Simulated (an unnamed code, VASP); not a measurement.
# SnTeS (1T-SnSTe 5 layers, AA): VASP beside the unnamed code, part 2 of 2

One calculation is typed for both programs; each brings its own data sets. How far apart do they land? The structure shown is the start of the unnamed-code relaxation below; VASP solves that cell, so the two are compared at the walk's first step.

VASP 6.6.1 and the unnamed code.

So far: The structure; the unnamed code: relaxation, PBE with D3(BJ).

## Step 3: VASP: single point, PBE with D3(BJ), start cell

Level of this step: PBE with D3(BJ); plane waves and PAW (Te, Sn_d, S) (VASP).

The same cell, functional, mesh and smearing now go to VASP, with its own data sets.

Lines of VASP's logs that name or quote its potential files are left out.

Input file INCAR:

```
SYSTEM = SnTeS
PREC = Accurate
ENCUT = 400
EDIFF = 1E-06
NELM = 120
ISMEAR = -1
SIGMA = 0.05
LREAL = .FALSE.
ALGO = Normal
GGA = PE
IVDW = 12
NBANDS = 80
LORBIT = 11
LWAVE = .FALSE.
LCHARG = .FALSE.
ISIF = 2
LDIPOL = .TRUE.
IDIPOL = 3
DIPOL = 0.5 0.5 0.501
LVHAR = .TRUE.
LASPH = .TRUE.
GGA_COMPAT = .FALSE.
NELMDL = -8
KPAR = 4
```

Input file POSCAR:

```
SnTeS
1.0
    3.7422770000      0.0000000000      0.0000000000
   -1.8711380000      3.2409070000      0.0000000000
    0.0000000000      0.0000000000     80.5526140000
Te Sn S
5 5 5
Direct
    0.6666664371      0.3333332305      0.3463574751
    0.6666664371      0.3333332305      0.4156354628
    0.6666664371      0.3333332305      0.4849134505
    0.6666664371      0.3333332305      0.5541914382
    0.6666664371      0.3333332305      0.6234694134
    0.9999997704      0.9999998972      0.3654269494
    0.9999997704      0.9999998972      0.4347049371
    0.9999997704      0.9999998972      0.5039829123
    0.9999997704      0.9999998972      0.5732609000
    0.9999997704      0.9999998972      0.6425388877
    0.3333331038      0.6666665638      0.3765305866
    0.3333331038      0.6666665638      0.4458085743
    0.3333331038      0.6666665638      0.5150865619
    0.3333331038      0.6666665638      0.5843645372
    0.3333331038      0.6666665638      0.6536425249
```

Input file KPOINTS:

```
Automatic mesh
0
Gamma
12 12 1
0 0 0
```

PAW data sets: Te, Sn_d and S (PBE family, release 64).

Command:

```
$ mpirun -np 4 vasp_std
```

Numbers of over 12 decimals in the logs are rounded to 6 here.

The program printed:

```text
[banner, memory and clock lines left out]
running    4 mpi-ranks, on    1 nodes
 distrk:  each k-point on    1 cores,    4 groups
 distr:  one band on    1 cores,    1 groups

 POSCAR found type information on POSCAR TeSnS
 POSCAR found :  3 types and      15 ions
 LDA part: xc-table for (Slater+PW92), standard interpolation
|                                                                             |
|           W    W    AA    RRRRR   N    N  II  N    N   GGGG   !!!           |
|           W    W   A  A   R    R  NN   N  II  NN   N  G    G  !!!           |
|           W    W  A    A  R    R  N N  N  II  N N  N  G       !!!           |
|           W WW W  AAAAAA  RRRRR   N  N N  II  N  N N  G  GGG   !            |
|           WW  WW  A    A  R   R   N   NN  II  N   NN  G    G                |
|           W    W  A    A  R    R  N    N  II  N    N   GGGG   !!!           |
|                                                                             |
|     One of the lattice vectors is very long (>50 A), but AMIN is rather     |
|     large. This can spoil convergence since charge sloshing might occur     |
|     along the long lattice vector. If problems with convergence are         |
|     observed, try to decrease AMIN to a smaller value (e.g. 0.01).          |
|     Note: This warning only applies if the self-consistency cycle is        |
|     used.                                                                   |
|                                                                             |

 POSCAR, INCAR and KPOINTS ok, starting setup
 FFT: planning ... GRIDC
 FFT: planning ... GRID_SOFT
 FFT: planning ... GRID
 WAVECAR not read
 entering main loop
       N       E                     dE             d eps       ncg     rms          rms(c)
DAV:   1     0.111887337059E+04    0.11189E+04   -0.50006E+04  3680   0.120E+03
DAV:   2     0.101702903644E+03   -0.10172E+04   -0.99137E+03  3640   0.304E+02
DAV:   3    -0.380259728148E+02   -0.13973E+03   -0.13720E+03  3592   0.145E+02
DAV:   4    -0.459904411627E+02   -0.79645E+01   -0.79113E+01  3704   0.368E+01
DAV:   5    -0.463092461562E+02   -0.31880E+00   -0.31849E+00  4480   0.692E+00
DAV:   6    -0.463170489400E+02   -0.78028E-02   -0.78011E-02  4304   0.982E-01
DAV:   7    -0.463173727547E+02   -0.32381E-03   -0.32379E-03  4624   0.195E-01
DAV:   8    -0.463173841202E+02   -0.11366E-04   -0.11365E-04  4368   0.319E-02    0.297E+01
DAV:   9    -0.439650819045E+02    0.23523E+01   -0.33818E+00  4472   0.143E+01    0.190E+01
DAV:  10    -0.576617597831E+02   -0.13697E+02   -0.10355E+01  4448   0.171E+01    0.163E+01
DAV:  11    -0.543480066593E+02    0.33138E+01   -0.11607E+02  4200   0.168E+01    0.120E+01
DAV:  12    -0.466475434211E+02    0.77005E+01   -0.41883E+01  4120   0.125E+01    0.582E+00
DAV:  13    -0.503735353941E+02   -0.37260E+01   -0.43722E+01  4328   0.158E+01    0.895E+00
DAV:  14    -0.445880425040E+02    0.57855E+01   -0.22218E+01  4080   0.112E+01    0.404E+00
[...]
DAV:  76    -0.436512058522E+02   -0.42070E-06   -0.21007E-05  3680   0.162E-02    0.144E-01
DAV:  77    -0.436512037366E+02    0.21156E-05   -0.75262E-07  2064   0.425E-03    0.142E-01
DAV:  78    -0.436511910497E+02    0.12687E-04   -0.10487E-05  3048   0.120E-02    0.134E-01
DAV:  79    -0.436511798607E+02    0.11189E-04   -0.19044E-05  3536   0.264E-02    0.125E-01
DAV:  80    -0.436511620551E+02    0.17806E-04   -0.33839E-05  3432   0.361E-02    0.123E-01
DAV:  81    -0.436511482372E+02    0.13818E-04   -0.16075E-05  3560   0.204E-02    0.121E-01
DAV:  82    -0.436511467122E+02    0.15250E-05   -0.85473E-06  2888   0.815E-03    0.120E-01
DAV:  83    -0.436511472217E+02   -0.50943E-06   -0.33994E-07  2016   0.310E-03
   1 F= -.49907218E+02 E0= -.49902998E+02  d E =-.844157E-02
```

From OUTCAR (step 3):

```text
ion  position               nearest neighbor table
   1  0.667  0.333  0.346-   6 2.65   6 2.65   6 2.65
   2  0.667  0.333  0.416-   7 2.65   7 2.65   7 2.65
   3  0.667  0.333  0.485-   8 2.65   8 2.65   8 2.65
   4  0.667  0.333  0.554-   9 2.65   9 2.65   9 2.65
   5  0.667  0.333  0.623-  10 2.65  10 2.65  10 2.65
   6  1.000  1.000  0.365-  11 2.34  11 2.34  11 2.34   1 2.65   1 2.65   1 2.65
   7  1.000  1.000  0.435-  12 2.34  12 2.34  12 2.34   2 2.65   2 2.65   2 2.65
   8  1.000  1.000  0.504-  13 2.34  13 2.34  13 2.34   3 2.65   3 2.65   3 2.65
   9  1.000  1.000  0.573-  14 2.34  14 2.34  14 2.34   4 2.65   4 2.65   4 2.65
  10  1.000  1.000  0.643-  15 2.34  15 2.34  15 2.34   5 2.65   5 2.65   5 2.65
  11  0.333  0.667  0.377-   6 2.34   6 2.34   6 2.34
  12  0.333  0.667  0.446-   7 2.34   7 2.34   7 2.34
  13  0.333  0.667  0.515-   8 2.34   8 2.34   8 2.34
  14  0.333  0.667  0.584-   9 2.34   9 2.34   9 2.34
  15  0.333  0.667  0.654-  10 2.34  10 2.34  10 2.34

  LATTYP: Found a hexagonal cell.
 ALAT       =     3.7422770000
 C/A-ratio  =    21.5250271426

 Subroutine GETGRP returns: Found  6 space group operations
 (whereof  6 operations were pure point group operations)

The static configuration has the point symmetry C_3v.

 Found     19 irreducible k-points:

   k-points           NKPTS =     19   k-points in BZ     NKDIM =     19   number of bands    NBANDS=     80

   dimension x,y,z NGX =    24 NGY =   24 NGZ =  540
   dimension x,y,z NGXF=    48 NGYF=   48 NGZF= 1080

   ENCUT  =  400.0 eV  29.40 Ry    5.42 a.u.   6.10  6.10131.36*2*pi/ulx,y,z

   NELECT =     130.0000    total number of electrons

 k-points in reciprocal lattice and weights: Automatic mesh
   0.00000000  0.00000000  0.00000000       0.007
   0.08333333  0.00000000  0.00000000       0.042
   0.16666667  0.00000000  0.00000000       0.042
   0.25000000  0.00000000  0.00000000       0.042
   0.33333333  0.00000000  0.00000000       0.042
   0.41666667  0.00000000  0.00000000       0.042
   0.50000000  0.00000000  0.00000000       0.021
   0.08333333  0.08333333  0.00000000       0.042
   0.16666667  0.08333333  0.00000000       0.083
[...]
0.33333333  0.25000000  0.00000000       0.083
   0.33333333  0.33333333  0.00000000       0.014

 dipolmoment           0.000000      0.000000     -0.023522 electrons x Angstroem

 average (electrostatic) potential at core
       1 -94.1320       2 -94.1965       3 -94.2191       4 -94.2336       5 -94.2958
       6-108.0414       7-108.0907       8-108.1088       9-108.1325      10-108.2221
      11 -92.3982      12 -92.4280      13 -92.4414      14 -92.4747      15 -92.5357

 E-fermi :  -0.4557

 k-point     1 :       0.0000    0.0000    0.0000
  band No.  band energies     occupation
    ...
     61      -0.8108      1.99836
     62      -0.7669      1.99605
     63      -0.7669      1.99605
     64      -0.7025      1.98572
     65      -0.7025      1.98572
     66       0.2789      0.00000
     67       0.3795      0.00000
     68       0.4331      0.00000
     69       0.4626      0.00000
     70       0.5022      0.00000
    ...

 k-point     2 :       0.0833    0.0000    0.0000
  band No.  band energies     occupation
    ...
     61      -0.8601      1.99939
     62      -0.7935      1.99768
     63      -0.7556      1.99505
     64      -0.7169      1.98929
     65      -0.6518      1.96119
     66       0.6361      0.00000
     67       0.6444      0.00000
     68       0.6993      0.00000
     69       0.7286      0.00000
     70       0.7507      0.00000
    ...

 k-point     3 :       0.1667    0.0000    0.0000
  band No.  band energies     occupation
    ...
     61      -0.8195      1.99862
     62      -0.7555      1.99503
     63      -0.7047      1.98635
     64      -0.6529      1.96202
     65      -0.5892      1.87034
     66       0.9504      0.00000
     67       1.0230      0.00000
     68       1.0998      0.00000
     69       1.1743      0.00000
     70       1.2366      0.00000
    ...

 Edisp (eV)   -6.25607

  Total      76.72918    76.72919    61.44739     0.00001     0.00000     0.00000
  in kB     125.83140   125.83140   100.77015     0.00002     0.00000     0.00000
  external pressure =      117.48 kB  Pullay stress =        0.00 kB

  energy-cutoff  :      400.00
  volume of cell :      976.97
      direct lattice vectors                 reciprocal lattice vectors
     3.742277000  0.000000000  0.000000000     0.267216991  0.154277758  0.000000000
    -1.871138000  3.240907000  0.000000000     0.000000000  0.308555599  0.000000000
     0.000000000  0.000000000 80.552614000     0.000000000  0.000000000  0.012414246

 POSITION                                       TOTAL-FORCE (eV/Angst)
 -----------------------------------------------------------------------------------
      1.87114      1.08030     27.90000         0.000000      0.000000     -4.865223
      1.87114      1.08030     33.48052        -0.000000      0.000000     -4.842611
      1.87114      1.08030     39.06105         0.000000      0.000000     -4.845421
      1.87114      1.08030     44.64157         0.000000      0.000000     -4.843530
      1.87114      1.08030     50.22209         0.000000      0.000000     -4.861062
      1.87114      3.24091     29.43610         0.000000     -0.000000     -0.612716
      1.87114      3.24091     35.01662         0.000000     -0.000000     -0.627303
      1.87114      3.24091     40.59714        -0.000000     -0.000000     -0.625883
      1.87114      3.24091     46.17766         0.000000      0.000000     -0.642389
      1.87114      3.24091     51.75819         0.000000      0.000000     -0.731899
     -0.00000      2.16060     30.33052         0.000000      0.000000      5.483082
     -0.00000      2.16060     35.91105        -0.000000      0.000000      5.477021
     -0.00000      2.16060     41.49157         0.000000      0.000000      5.472694
     -0.00000      2.16060     47.07209         0.000000      0.000000      5.481506
     -0.00000      2.16060     52.65261        -0.000000      0.000000      5.583735
 -----------------------------------------------------------------------------------
    total drift:                                0.003536      0.001761      0.006491

  FREE ENERGIE OF THE ION-ELECTRON SYSTEM (eV)
  ---------------------------------------------------
  free  energy   TOTEN  =       -49.9072183526 eV

  energy  without entropy=      -49.8987767812  energy(sigma->0) =      -49.90299757

 vacuum level on the upper side and lower side of the slab         4.433         4.767

 total charge
# of ion       s       p       d       tot
------------------------------------------
    1        1.396   2.155   0.053   3.603
    2        1.397   2.157   0.054   3.609
    3        1.397   2.158   0.054   3.609
    4        1.397   2.157   0.054   3.609
    5        1.397   2.159   0.054   3.610
    6        1.051   1.378  10.282  12.712
    7        1.052   1.378  10.282  12.712
    8        1.053   1.378  10.282  12.713
    9        1.053   1.378  10.282  12.713
   10        1.050   1.378  10.283  12.711
   11        1.357   2.509   0.000   3.866
   12        1.358   2.508   0.000   3.866
   13        1.358   2.507   0.000   3.865
   14        1.358   2.508   0.000   3.866
   15        1.355   2.512   0.000   3.867
--------------------------------------------------
tot         19.031  30.219  51.679 100.929

[... 3 further parts left out ...]
```

## Step 4: Side by side

Known differences besides the potentials themselves: the unnamed code cuts the interaction across the vacuum, VASP repeats the sheet with a dipole correction (LDIPOL); the data sets hold 180 valence electrons in the unnamed code (on its default PAW (the set named soft_2) files) and 130 in VASP; the cutoff is 420 eV in the unnamed code and 400 eV in VASP. Total energies have different zeros and are not compared.

Forces on 10 of the 15 atoms, those with the largest forces and the largest differences (eV/Å; atoms numbered as in POSCAR):

```
atom       unnamed x, y, z          VASP x, y, z
 Te1  0.000, 0.000, -4.840  0.000, 0.000, -4.865
 Te5  0.000, 0.000, -4.837  0.000, 0.000, -4.861
 Sn7  0.000, 0.000, -0.667  0.000, 0.000, -0.627
 Sn8  0.000, 0.000, -0.670  0.000, 0.000, -0.626
 Sn9  0.000, 0.000, -0.682  0.000, 0.000, -0.642
 S11   0.000, 0.000, 5.498   0.000, 0.000, 5.483
 S12   0.000, 0.000, 5.492   0.000, 0.000, 5.477
 S13   0.000, 0.000, 5.489   0.000, 0.000, 5.473
 S14   0.000, 0.000, 5.496   0.000, 0.000, 5.482
 S15   0.000, 0.000, 5.595   0.000, 0.000, 5.584
```

The forces differ by 16 meV/Å r.m.s., which is 0.7 % of the r.m.s. force of 2.454 eV/Å (both taken over all components). VASP's last cycles still show a density residual of 1e-02, so its state may not be settled. Where the cell holds vacuum, a pressure given here is an average over it and none of the material.

## Step 5: What came out

| Property | Result |
| --- | --- |
| r.m.s. force difference (single point, PBE with D3(BJ), start cell) | 0.66 % of the r.m.s. force |

In words: The r.m.s. force difference is 0.66 % of the r.m.s. force (single point, PBE with D3(BJ), start cell), within the 3 % picked in this series as the mark of a large difference. The data sets hold unlike numbers of valence electrons (180 in the unnamed code and 130 in VASP), so part of the differences may come from the potentials. VASP runs on this material, other cells and data sets included, that failed, so that no pair exists: single point, PBE (not converged) and single point, PBE (timeout). Such differences can come from data sets, numerical settings and the points named under the comparisons, not from the functional's error against experiment.

[Lines on the potential files, build, host, timing and source positions are cut from VASP's logs without a mark.]

[Logs are printed without paths, hosts, clocks, repeated set-up lines and the standing remarks that a program may print on its own settings, such as how far it seeks lower states.]

[Hosts, paths, dates, database ids (printed as entryN), source tags and the programs' standing remarks are cut or masked in the printed files.]

[VASP runs that did not converge can be left out without a line of their own.]
